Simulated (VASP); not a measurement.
Given:

```
TlCl
1.0
    3.86649     0.00000     0.00000
    0.00000     3.85002     0.00000
    0.00000     0.00000     3.80469
Tl Cl
1 1
Direct
  0.00000   0.00000   0.00000
  0.52552   0.50000   0.50000
```

Calculation: PBE GGA, VASP's PBE PAW potentials (set 64) (plane waves; VASP). Numerical set-up: 400 eV cut-off, 6×6×6 Γ-centred mesh, Gaussian smearing of 0.050 eV, potentials Tl_d Cl.

Q: Give the stress tensor in GPa (positive for a compressed cell).

A: 
```
0.95  0.00  0.00
0.00  1.05  0.00
0.00  0.00  1.37
```
The pressure is its mean diagonal, 1.12 GPa.

The compound is TlCl in the CsCl type structure. The cell was not relaxed at this level, atoms are displaced from their ideal sites.
